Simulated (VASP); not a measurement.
# Ba2TeSe (alpha-NaFeO2 type (invented)) (R-3m) in VASP: single point with PBEsol

Aim: the single point of Ba2TeSe (alpha-NaFeO2 type (invented)) with PBEsol.

Program: VASP 6.6.1. These are calculated values, not measurements. Logs are shortened: lines on timing, memory, paths and dates and some standing lists are left out, and cuts for length are marked.

### Step 1. The cell of the first run

It takes space group R-3m (No. 166, trigonal). Conventional cell: a = 4.761 Å, b = 4.761 Å, c = 23.423 Å, α = 90.00°, β = 90.00°, γ = 120.00°. Within 4.3 Å of Se (site symmetry -3m) lie 6 Ba at 3.31 Å. Te (site symmetry -3m) has 6 Ba at 3.44 Å within 4.5 Å. Ba (site symmetry 3m) has 3 Se at 3.31 Å and 3 Te at 3.44 Å within 4.3 Å.

### Step 2. Single point, PBEsol

Contents of INCAR:

```
  PREC = Accurate
  ENCUT = 520
  EDIFF = 1E-6
  ISMEAR = -1
  SIGMA = 0.05
  LREAL = False
  LASPH = True
  NELM = 80
  ALGO = Normal
  ISIF = 2
  LWAVE = False
  LCHARG = True
  GGA = PS
  LELF = True
  LVHAR = True
  NBANDS = 24
  NELECT = 31.6
```

Contents of KPOINTS:

```
Automatic mesh
0
Gamma
  9 9 9
```

Contents of POSCAR:

```
Ba2TeSe
1.0
    2.3804877570      1.3743750837      7.8076959393
   -2.3804877570      1.3743750837      7.8076959393
    0.0000000000     -2.7487506582      7.8076958529
Se Te Ba
1 1 2
Direct
    1.0000000000      0.0000000000      0.0000000000
    0.5000000000      0.5000000000      0.5000000000
    0.2549509697      0.2549509697      0.2549509697
    0.7450490303      0.7450490303      0.7450490303
```

Potentials or basis: VASP PAW PBE potentials, release 64 (Se, Te, Ba_sv).

Command:

```
$ cat potpaw_PBE.64/Se/POTCAR potpaw_PBE.64/Te/POTCAR potpaw_PBE.64/Ba_sv/POTCAR > POTCAR
$ mpirun -np 1 vasp_std > vasp.out
```

OUTCAR:

```text
PREC = Accurate
   ENCUT = 520
   EDIFF = 1E-6
   ISMEAR = -1
   LREAL = False
   LASPH = True
   NELM = 80
   ISIF = 2
   GGA = PS
   NELECT = 31.6

 ion  position               nearest neighbor table
   1  0.000  0.000  0.000-   4 3.31   3 3.31   4 3.31   4 3.31   3 3.31   3 3.31
   2  0.500  0.500  0.500-   3 3.44   4 3.44   3 3.44   3 3.44   4 3.44   4 3.44
   3  0.255  0.255  0.255-   1 3.31   1 3.31   1 3.31   2 3.44   2 3.44   2 3.44   4 4.59   4 4.59
                             4 4.59
   4  0.745  0.745  0.745-   1 3.31   1 3.31   1 3.31   2 3.44   2 3.44   2 3.44   3 4.59   3 4.59
                             3 4.59

  LATTYP: Found a trigonal (rhomboedric) cell.
 ALAT       =     8.2774237968
 COS(alpha) =     0.8345862842

  Lattice vectors:

 A1 = (   2.3804877570,   1.3743750837,   7.8076959393)
 A2 = (  -2.3804877570,   1.3743750837,   7.8076959393)
 A3 = (   0.0000000000,  -2.7487506582,   7.8076958529)

Analysis of symmetry for initial positions (statically):
=====================================================================
 Subroutine PRICEL returns:
 Original cell was already a primitive cell.

 Routine SETGRP: Setting up the symmetry group for a
 trigonal (rhombohedral) supercell.

 Subroutine GETGRP returns: Found 12 space group operations
 (whereof 12 operations were pure point group operations)
 out of a pool of 12 trial point group operations.

The static configuration has the point symmetry D_3d.

Analysis of symmetry for dynamics (positions and initial velocities):
=====================================================================
 Subroutine PRICEL returns:
 Original cell was already a primitive cell.

 Routine SETGRP: Setting up the symmetry group for a
 trigonal (rhombohedral) supercell.

 Subroutine GETGRP returns: Found 12 space group operations
 (whereof 12 operations were pure point group operations)
 out of a pool of 12 trial point group operations.

The dynamic configuration has the point symmetry D_3d.

 Subroutine INISYM returns: Found 12 space group operations
 (whereof 12 operations are pure point group operations),
 and found     1 'primitive' translations

----------------------------------------------------------------------------------------

                                     Primitive cell

[... 86 lines left out ...]
   ISTART =      0    job   : 0-new  1-cont  2-samecut
   ICHARG =      2    charge: 1-file 2-atom 10-const
   ISPIN  =      1    spin polarized calculation?
   LNONCOLLINEAR =      F non collinear calculations
   LSORBIT =      F    spin-orbit coupling
   LASPH  =      T    aspherical Exc in radial PAW
   ENCUT  =  520.0 eV  38.22 Ry    6.18 a.u.  15.39 15.39 15.39*2*pi/ulx,y,z
   NELM   =     80;   NELMIN=  2; NELMDL= -5     # of ELM steps
   EDIFF  = 0.1E-05   stopping-criterion for ELM
   LREAL  =      F    real-space projection
   EDIFFG = 0.1E-04   stopping-criterion for IOM
   NSW    =      0    number of steps for IOM
   IBRION =     -1    ionic relax: 0-MD 1-quasi-New 2-CG
   NFREE  =      0    steps in history (QN), initial steepest desc. (CG)
   ISIF   =      2    stress and relaxation
   ISYM   =      2    0-nonsym 1-usesym 2-fastsym
   POTIM  = 0.5000    time-step for ionic-motion
   TEBEG  =    0.0;   TEEND  =   0.0 temperature during run
   PSTRESS=    0.0 pullay stress
   NELECT =      31.6000    total number of electrons
   NUPDOWN=      -1.0000    fix difference up-down
   EMIN   =  10.00;   EMAX   =-10.00  energy-range for DOS
   EFERMI =   0.00;   METHOD = LEGACY
   ISMEAR =    -1;   SIGMA  =   0.05  broadening in eV -4-tet -1-fermi 0-gaus
   EFERMI_NEDOS =   21; number of points for ismear=-14 and -15
   IALGO  =     38    algorithm
   IMIX   =      4    mixing-type and parameters
     AMIX     =   0.40;   BMIX     =  1.00
     AMIX_MAG =   1.60;   BMIX_MAG =  1.00
  volume/ion in A,a.u.               =      38.32       258.57
  Fermi-wavevector in a.u.,A,eV,Ry     =   0.967139  1.827627 12.726306  0.935357
  Thomas-Fermi vector in A             =   2.096999
   LORBIT       =      0    0 simple, 1 ext, 2 COOP (PROOUT), +10 PAW based schemes
   GGA     = PS    functional components
   LHFCALC =     F    Hartree Fock is set to
   AEXX    =    0.0000 exact exchange contribution
   IVDW    =     0    specifies the selected vdW correction
   LEPSILON=     F    determine dielectric tensor
   LRPA    =     F    only Hartree local field effects (RPA)
 non-spin polarized calculation
  energy-cutoff  :      520.00
  volume of cell :      153.27
 maximum number of plane-waves:      4146
 NGX is ok and might be reduce to    64
   NGX = 31   NGY = 31   NGZ = 31

 number of electron      31.6000000 magnetization

 Free energy of the ion-electron system (eV)
  ---------------------------------------------------
  ext. energy  EPLUGINS =         0.00000000
  ---------------------------------------------------
  free energy    TOTEN  =       -19.88346309 eV

  energy without entropy =      -19.85835617  energy(sigma->0) =      -19.87090963

 E-fermi :   1.5331     XC(G=0):  -8.5795

 val. band max:        1.5320689256   @ k =   0.4444   0.2222   0.2222
 cond. band min:       1.5410935491   @ k =  -0.4444   0.3333   0.3333
 fundamental gap:      0.0090246235
 Fermi energy:         1.5330841456

 k-point     1 :       0.0000    0.0000    0.0000
  band No.  band energies     occupation
      1     -24.7118      2.00000
      2     -24.6862      2.00000
      3     -10.6678      2.00000
      4      -9.8561      2.00000
      5      -9.8561      2.00000
      6      -9.8397      2.00000
[... 637 lines left out ...]
     23       7.1711      0.00000
     24       7.9597      0.00000

 [... further k-points ...]
[... 5 lines left out ...]
  --------------------------------------------------------------------------------------
  -------------------------------------------------------------------------------------
  Total       -1.9552874     -1.9552874     -1.5650083      0.0000000     -0.0000000      0.0000000
  in kB      -20.4397587    -20.4397587    -16.3599434      0.0000000     -0.0000001      0.0000000
  external PRESSURE =     -19.0798203 kB  Pullay stress =       0.0000000 kB

 VOLUME and BASIS-vectors are now :
 -----------------------------------------------------------------------------
  energy-cutoff  :      520.00
  volume of cell :      153.27
      direct lattice vectors                 reciprocal lattice vectors
     2.380487757  1.374375084  7.807695939     0.210040988  0.121267220  0.042692922
    -2.380487757  1.374375084  7.807695939    -0.210040988  0.121267220  0.042692922
     0.000000000 -2.748750658  7.807695853     0.000000000 -0.242534443  0.042692914

 POSITION                                       TOTAL-FORCE (eV/Angst)
 -----------------------------------------------------------------------------------
      0.00000      0.00000      0.00000        -0.000000      0.000000      0.000000
      0.00000     -0.00000     11.71154         0.000000     -0.000000      0.000000
      0.00000     -0.00000      5.97174        -0.000000     -0.000000      0.192523
      0.00000     -0.00000     17.45135        -0.000000      0.000000     -0.192523
 -----------------------------------------------------------------------------------
    total drift:                                0.000000      0.000000     -0.000000

  FREE ENERGIE OF THE ION-ELECTRON SYSTEM (eV)
  ---------------------------------------------------
  free  energy   TOTEN  =       -19.8834630883 eV

  energy  without entropy=      -19.8583561669  energy(sigma->0) =      -19.87090963
```

Wall time 14 min (1 thread of Intel Xeon Platinum 8259CL at 2.50GHz (Skylake/Cascade Lake), shared host); peak memory 0.76 GiB.

Results:

| Quantity | Value |
| --- | --- |
| Free energy | -19.8835 eV |
| Largest force | 0.193 eV/Å |

Forces on the atoms (eV/Å):
```
Se   0.000  0.000  0.000
Te   0.000  0.000  0.000
Ba   0.000  0.000  0.193
Ba   0.000  0.000 -0.193
```

Caveat: the cell carries a net charge on a neutralising background, which shifts energy and pressure; the cell is charged against a uniform background, so pressure and absolute levels hang on convention; the PAW data sets were made with another functional, which shifts forces and pressure a little; spin-orbit coupling is left out, which moves the levels of the heavy elements.
